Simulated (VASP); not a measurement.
# Rh in VASP: single point with PBE

Aim: the single point of Rh with PBE.

All numbers are computed with VASP 6.6.1; they aren't measurements. Logs are shortened: lines on timing, memory, paths and dates and some standing lists are left out, and cuts for length are marked.

### 1 The cell of the first run

The cell holds a slab with vacuum, 2 atoms: a = 2.904 Å, b = 5.808 Å, c = 14.000 Å, α = 90.00°, β = 90.00°, γ = 90.00°.

### 2 Single point, PBE, collinear spin, antiferromagnetic start

Input file INCAR:

```
PREC     = Accurate       # precision mode
ENCUT    = 520            # plane-wave cutoff, eV
EDIFF    = 1E-6           # SCF threshold, eV
ISMEAR   = -1             # smearing method
SIGMA    = 0.05           # smearing width, eV
LREAL    = F              # projectors in reciprocal space
LASPH    = T              # aspherical terms in the spheres
NELM     = 150            # most SCF steps
ALGO     = Normal         # electronic algorithm
ISIF     = 2              # what is computed and relaxed
LWAVE    = F              # write WAVECAR
LCHARG   = T              # write CHGCAR
ISPIN    = 2              # spin polarisation
MAGMOM   = 1 -1           # initial moments
LORBIT   = 11             # projections on sites
LMAXMIX  = 4              # l up to which the mixer works
GGA      = PE             # functional
LELF     = T              # ELF
LVHAR    = T            
NBANDS   = 26             # bands
```

Input file KPOINTS:

```
regular mesh
0
Gamma
  8 4 1
```

Input file POSCAR:

```
Rh
1.0
    2.9040000000      0.0000000000      0.0000000000
    0.0000000000      5.8080000000      0.0000000000
    0.0000000000      0.0000000000     14.0000000000
Rh
2
Direct
    0.0000000000      0.0000000000      0.5000000000
    0.0000000000      0.5000000000      0.5000000000
```

Potentials or basis: VASP PAW PBE potentials, release 64 (Rh_pv).

Launch:

```sh
> cat potpaw_PBE.64/Rh_pv/POTCAR > POTCAR
> mpirun -np 1 vasp_std > vasp.out
```

OUTCAR:

```text
PREC = Accurate
   ENCUT = 520
   EDIFF = 1E-6
   ISMEAR = -1
   LREAL = F
   LASPH = T
   NELM = 150
   ISIF = 2
   ISPIN = 2
   LORBIT = 11
   GGA = PE

 ion  position               nearest neighbor table
   1  0.000  0.000  0.500-   2 2.90   2 2.90
   2  0.000  0.500  0.500-   1 2.90   1 2.90

  LATTYP: Found a simple orthorhombic cell.
 ALAT       =     2.9040000000
 B/A-ratio  =     2.0000000000
 C/A-ratio  =     4.8209366391

  Lattice vectors:

 A1 = (   2.9040000000,   0.0000000000,   0.0000000000)
 A2 = (   0.0000000000,   5.8080000000,   0.0000000000)
 A3 = (   0.0000000000,   0.0000000000,  14.0000000000)

Analysis of symmetry for initial positions (statically):
=====================================================================
 Subroutine PRICEL returns following result:

  LATTYP: Found a simple tetragonal cell.
 ALAT       =     2.9040000000
 C/A-ratio  =     4.8209366391

  Lattice vectors:

 A1 = (   2.9040000000,   0.0000000000,   0.0000000000)
 A2 = (   0.0000000000,   2.9040000000,   0.0000000000)
 A3 = (   0.0000000000,   0.0000000000,  14.0000000000)

   2 primitive cells build up your supercell.

 Routine SETGRP: Setting up the symmetry group for a
 simple orthorhombic supercell.

 Subroutine GETGRP returns: Found  8 space group operations
 (whereof  8 operations were pure point group operations)
 out of a pool of  8 trial point group operations.

The static configuration has the point symmetry D_2h.

Analysis of symmetry for dynamics (positions and initial velocities):
=====================================================================
 Subroutine PRICEL returns following result:

  LATTYP: Found a simple tetragonal cell.
 ALAT       =     2.9040000000
 C/A-ratio  =     4.8209366391

  Lattice vectors:

 A1 = (   2.9040000000,   0.0000000000,   0.0000000000)
 A2 = (   0.0000000000,   2.9040000000,   0.0000000000)
 A3 = (   0.0000000000,   0.0000000000,  14.0000000000)

   2 primitive cells build up your supercell.

 Routine SETGRP: Setting up the symmetry group for a
 simple orthorhombic supercell.

 Subroutine GETGRP returns: Found  8 space group operations
 (whereof  8 operations were pure point group operations)
 out of a pool of  8 trial point group operations.

The dynamic configuration has the point symmetry D_2h.

Analysis of structural, dynamic, and magnetic symmetry:
=====================================================================
 Subroutine PRICEL returns following result:

  LATTYP: Found a simple tetragonal cell.
 ALAT       =     2.9040000000
 C/A-ratio  =     4.8209366391

  Lattice vectors:

 A1 = (   2.9040000000,   0.0000000000,   0.0000000000)
 A2 = (   0.0000000000,   2.9040000000,   0.0000000000)
 A3 = (   0.0000000000,   0.0000000000,  14.0000000000)

   2 primitive cells build up your supercell.

 Routine SETGRP: Setting up the symmetry group for a
 simple orthorhombic supercell.

 Subroutine GETGRP returns: Found  8 space group operations
 (whereof  8 operations were pure point group operations)
 out of a pool of  8 trial point group operations.

The overall configuration has the point symmetry D_2h.

 Subroutine INISYM returns: Found  8 space group operations
 (whereof  8 operations are pure point group operations),
 and found     2 'primitive' translations

----------------------------------------------------------------------------------------

                                     Primitive cell

  volume of cell :     118.0650

  direct lattice vectors                    reciprocal lattice vectors
     2.904000000  0.000000000  0.000000000     0.344352617  0.000000000  0.000000000
     0.000000000  2.904000000  0.000000000     0.000000000  0.344352617  0.000000000
     0.000000000  0.000000000 14.000000000     0.000000000  0.000000000  0.071428571

  length of vectors
     2.904000000  2.904000000 14.000000000     0.344352617  0.344352617  0.071428571

  position of ions in fractional coordinates (direct lattice)
     0.000000000  0.000000000  0.500000000

  ion indices of the primitive-cell ions
   primitive index   ion index
                 1           1

----------------------------------------------------------------------------------------

 KPOINTS: regular mesh

Automatic generation of k-mesh.
 Grid dimensions read from file:
 generate k-points for:    8    4    1

 Generating k-lattice:

  Cartesian coordinates                     Fractional coordinates (reciprocal lattice)
     0.043044077  0.000000000  0.000000000     0.125000000  0.000000000  0.000000000
     0.000000000  0.043044077  0.000000000     0.000000000  0.250000000  0.000000000
     0.000000000  0.000000000  0.071428571     0.000000000  0.000000000  1.000000000

  Length of vectors
     0.043044077  0.043044077  0.071428571

  Shift w.r.t. Gamma in fractional coordinates (k-lattice)
     0.000000000  0.000000000  0.000000000

 Subroutine IBZKPT returns following result:
 ===========================================

 Found     15 irreducible k-points:

 Following reciprocal coordinates:
            Coordinates               Weight
  0.000000  0.000000  0.000000      1.000000
  0.125000  0.000000  0.000000      2.000000
  0.250000  0.000000  0.000000      2.000000
  0.375000  0.000000  0.000000      2.000000
  0.500000  0.000000  0.000000      1.000000
  0.000000  0.250000  0.000000      2.000000
  0.125000  0.250000  0.000000      4.000000
  0.250000  0.250000  0.000000      4.000000
  0.375000  0.250000  0.000000      4.000000
  0.500000  0.250000  0.000000      2.000000
  0.000000  0.500000  0.000000      1.000000
  0.125000  0.500000  0.000000      2.000000
  0.250000  0.500000  0.000000      2.000000
  0.375000  0.500000  0.000000      2.000000
  0.500000  0.500000  0.000000      1.000000
   k-points           NKPTS =     15   k-points in BZ     NKDIM =     15   number of bands    NBANDS=     26
   number of dos      NEDOS =    301   number of ions     NIONS =      2
   total plane-waves  NPLWV = 124416
   dimension x,y,z NGX =    24 NGY =   48 NGZ =  108
   dimension x,y,z NGXF=    48 NGYF=   96 NGZF=  216
   ions per type =               2
   NGX,Y,Z   is equivalent  to a cutoff of  13.74, 13.74, 12.82 a.u.
   NGXF,Y,Z  is equivalent  to a cutoff of  27.48, 27.48, 25.65 a.u.
 SYSTEM =  unknown system
   PREC   = accura    normal or accurate (medium, high low for compatibility)
   ISTART =      0    job   : 0-new  1-cont  2-samecut
   ICHARG =      2    charge: 1-file 2-atom 10-const
   ISPIN  =      2    spin polarized calculation?
   LNONCOLLINEAR =      F non collinear calculations
   LSORBIT =      F    spin-orbit coupling
   LASPH  =      T    aspherical Exc in radial PAW
   ENCUT  =  520.0 eV  38.22 Ry    6.18 a.u.   5.40 10.80 26.03*2*pi/ulx,y,z
   NELM   =    150;   NELMIN=  2; NELMDL= -5     # of ELM steps
   EDIFF  = 0.1E-05   stopping-criterion for ELM
   LREAL  =      F    real-space projection
   EDIFFG = 0.1E-04   stopping-criterion for IOM
   NSW    =      0    number of steps for IOM
   IBRION =     -1    ionic relax: 0-MD 1-quasi-New 2-CG
   NFREE  =      0    steps in history (QN), initial steepest desc. (CG)
   ISIF   =      2    stress and relaxation
   ISYM   =      2    0-nonsym 1-usesym 2-fastsym
   POTIM  = 0.5000    time-step for ionic-motion
   TEBEG  =    0.0;   TEEND  =   0.0 temperature during run
   PSTRESS=    0.0 pullay stress
   NELECT =      30.0000    total number of electrons
   NUPDOWN=      -1.0000    fix difference up-down
   EMIN   =  10.00;   EMAX   =-10.00  energy-range for DOS
   EFERMI =   0.00;   METHOD = LEGACY
   ISMEAR =    -1;   SIGMA  =   0.05  broadening in eV -4-tet -1-fermi 0-gaus
   EFERMI_NEDOS =   21; number of points for ismear=-14 and -15
   IALGO  =     38    algorithm
   IMIX   =      4    mixing-type and parameters
     AMIX     =   0.40;   BMIX     =  1.00
     AMIX_MAG =   1.60;   BMIX_MAG =  1.00
  volume/ion in A,a.u.               =     118.07       796.74
  Fermi-wavevector in a.u.,A,eV,Ry     =   0.822997  1.555239  9.215550  0.677324
  Thomas-Fermi vector in A             =   1.934430
   LORBIT       =     11    0 simple, 1 ext, 2 COOP (PROOUT), +10 PAW based schemes
   GGA     = PE    functional components
   LHFCALC =     F    Hartree Fock is set to
   AEXX    =    0.0000 exact exchange contribution
   IVDW    =     0    specifies the selected vdW correction
   LEPSILON=     F    determine dielectric tensor
   LRPA    =     F    only Hartree local field effects (RPA)
 spin polarized calculation
  energy-cutoff  :      520.00
  volume of cell :      236.13
 maximum number of plane-waves:      6412
 NGX is ok and might be reduce to    24
   NGX = 11   NGY = 21   NGZ = 53

 number of electron      30.0000013 magnetization       0.0000000

 number of electron      30.0000013 magnetization      -0.0000000

 Free energy of the ion-electron system (eV)
  ---------------------------------------------------
  ext. energy  EPLUGINS =         0.00000000
  ---------------------------------------------------
  free energy    TOTEN  =        -8.66765242 eV

  energy without entropy =       -8.59447726  energy(sigma->0) =       -8.63106484

 E-fermi :  -3.1965     XC(G=0):  -3.1143

 val. band max:       -3.2046856083   @ k =   0.1250   0.0000   0.0000
 cond. band min:      -3.1481397657   @ k =   0.2500   0.0000   0.0000
 fundamental gap:      0.0565458426
 Fermi energy:        -3.1965358212

 spin component 1

 k-point     1 :       0.0000    0.0000    0.0000
  band No.  band energies     occupation
      1     -49.1864      1.00000
      2     -49.0153      1.00000
      3     -48.9578      1.00000
      4     -48.3147      1.00000
      5     -48.2457      1.00000
      6     -48.0402      1.00000
[... 18 lines left out ...]
     25       5.2771      0.00000
     26       5.9162      0.00000

 k-point     2 :       0.1250    0.0000    0.0000
  band No.  band energies     occupation
      1     -49.2110      1.00000
      2     -49.0129      1.00000
      3     -48.9556      1.00000
      4     -48.3125      1.00000
      5     -48.2712      1.00000
      6     -48.0379      1.00000
[... 18 lines left out ...]
     25       5.4997      0.00000
[... 347 lines left out ...]
     25       6.5216      0.00000
     26       6.6239      0.00000

 k-point    15 :       0.5000    0.5000    0.0000
  band No.  band energies     occupation
      1     -49.3527      1.00000
      2     -48.9896      1.00000
      3     -48.9423      1.00000
      4     -48.4184      1.00000
      5     -48.3100      1.00000
      6     -48.0244      1.00000
[... 18 lines left out ...]
     25       7.0329      0.00000
     26       7.0668      0.00000
 Fermi energy:        -3.1965358212

 spin component 2

 k-point     1 :       0.0000    0.0000    0.0000
  band No.  band energies     occupation
      1     -49.1864      1.00000
      2     -49.0153      1.00000
      3     -48.9578      1.00000
      4     -48.3147      1.00000
      5     -48.2457      1.00000
      6     -48.0402      1.00000
[... 18 lines left out ...]
     25       5.2771      0.00000
     26       5.9162      0.00000

 k-point     2 :       0.1250    0.0000    0.0000
  band No.  band energies     occupation
      1     -49.2110      1.00000
      2     -49.0129      1.00000
      3     -48.9556      1.00000
      4     -48.3125      1.00000
      5     -48.2712      1.00000
      6     -48.0379      1.00000
[... 18 lines left out ...]
     25       5.4997      0.00000
[... 347 lines left out ...]
     25       6.5216      0.00000
     26       6.6239      0.00000

 k-point    15 :       0.5000    0.5000    0.0000
  band No.  band energies     occupation
      1     -49.3527      1.00000
      2     -48.9896      1.00000
      3     -48.9423      1.00000
      4     -48.4184      1.00000
      5     -48.3100      1.00000
      6     -48.0244      1.00000
[... 18 lines left out ...]
     25       7.0329      0.00000
     26       7.0668      0.00000

------------------------ aborting loop because EDIFF is reached ----------------------------------------

  FORCE on cell =-STRESS in cart. coord.  units (eV):
  Direction    XX          YY          ZZ          XY          YZ          ZX
  --------------------------------------------------------------------------------------
  -------------------------------------------------------------------------------------
  Total       -9.6432845     -7.7766977     -0.0182467      0.0000000      0.0000000      0.0000000
  in kB      -65.4311131    -52.7660450     -0.1238067      0.0000000      0.0000000      0.0000000
  external PRESSURE =     -39.4403216 kB  Pullay stress =       0.0000000 kB

 VOLUME and BASIS-vectors are now :
 -----------------------------------------------------------------------------
  energy-cutoff  :      520.00
  volume of cell :      236.13
      direct lattice vectors                 reciprocal lattice vectors
     2.904000000  0.000000000  0.000000000     0.344352617  0.000000000  0.000000000
     0.000000000  5.808000000  0.000000000     0.000000000  0.172176309  0.000000000
     0.000000000  0.000000000 14.000000000     0.000000000  0.000000000  0.071428571

 POSITION                                       TOTAL-FORCE (eV/Angst)
 -----------------------------------------------------------------------------------
      0.00000      0.00000      7.00000         0.000000     -0.000000      0.000000
      0.00000      2.90400      7.00000         0.000000      0.000000      0.000000
 -----------------------------------------------------------------------------------
    total drift:                                0.000000      0.000000      0.000000

  FREE ENERGIE OF THE ION-ELECTRON SYSTEM (eV)
  ---------------------------------------------------
  free  energy   TOTEN  =        -8.6676524205 eV

  energy  without entropy=       -8.5944772635  energy(sigma->0) =       -8.63106484

 total charge

# of ion       s       p       d       tot
------------------------------------------
    1        0.278   6.038   7.098  13.415
    2        0.278   6.038   7.098  13.415
--------------------------------------------------
tot          0.557  12.076  14.197  26.829

 magnetization (x)

# of ion       s       p       d       tot
------------------------------------------
    1        0.033   0.005   1.101   1.139
    2       -0.033  -0.005  -1.101  -1.139
--------------------------------------------------
tot          0.000   0.000   0.000   0.000
```

It took 3.4 min on 1 thread of Intel Xeon Platinum 8488C (Sapphire Rapids), shared host; peak memory 0.48 GiB.

Results:

* Free energy: -8.6677 eV
* Band gap on the k mesh: zero (filled and empty bands overlap)
* Net moment: 0.00 μB per cell
* Site moments: Rh +1.14, -1.14 μB
* Valence electrons inside the program's atomic spheres: Rh 13.41

Levels at points of the mesh, in eV from the Fermi level:
Spin up:
| k point | band 11 | band 12 | band 13 | band 14 | band 15 | band 16 | band 17 | band 18 | band 19 | band 20 |
| --- | --- | --- | --- | --- | --- | --- | --- | --- | --- | --- |
| (0.00, 0.00, 0.00) | -1.26 | -0.89 | -0.59 | -0.15 | -0.03 | 0.39 | 0.47 | 2.11 | 2.28 | 4.41 |
| (0.50, 0.00, 0.00) | -1.18 | -0.88 | -0.65 | 0.13 | 0.21 | 1.11 | 2.23 | 4.39 | 6.27 | 6.29 |
| (0.00, 0.50, 0.00) | -1.24 | -1.01 | -0.84 | -0.70 | -0.58 | -0.20 | 0.22 | 0.38 | 3.61 | 3.83 |
| (0.50, 0.50, 0.00) | -1.23 | -1.02 | -0.67 | -0.63 | -0.42 | 0.26 | 4.13 | 4.21 | 4.64 | 5.05 |
Spin down:
| k point | band 11 | band 12 | band 13 | band 14 | band 15 | band 16 | band 17 | band 18 | band 19 | band 20 |
| --- | --- | --- | --- | --- | --- | --- | --- | --- | --- | --- |
| (0.00, 0.00, 0.00) | -1.26 | -0.89 | -0.59 | -0.15 | -0.03 | 0.39 | 0.47 | 2.11 | 2.28 | 4.41 |
| (0.50, 0.00, 0.00) | -1.18 | -0.88 | -0.65 | 0.13 | 0.21 | 1.11 | 2.23 | 4.39 | 6.27 | 6.29 |
| (0.00, 0.50, 0.00) | -1.24 | -1.01 | -0.84 | -0.70 | -0.58 | -0.20 | 0.22 | 0.38 | 3.61 | 3.83 |
| (0.50, 0.50, 0.00) | -1.23 | -1.02 | -0.67 | -0.63 | -0.42 | 0.26 | 4.13 | 4.21 | 4.64 | 5.05 |
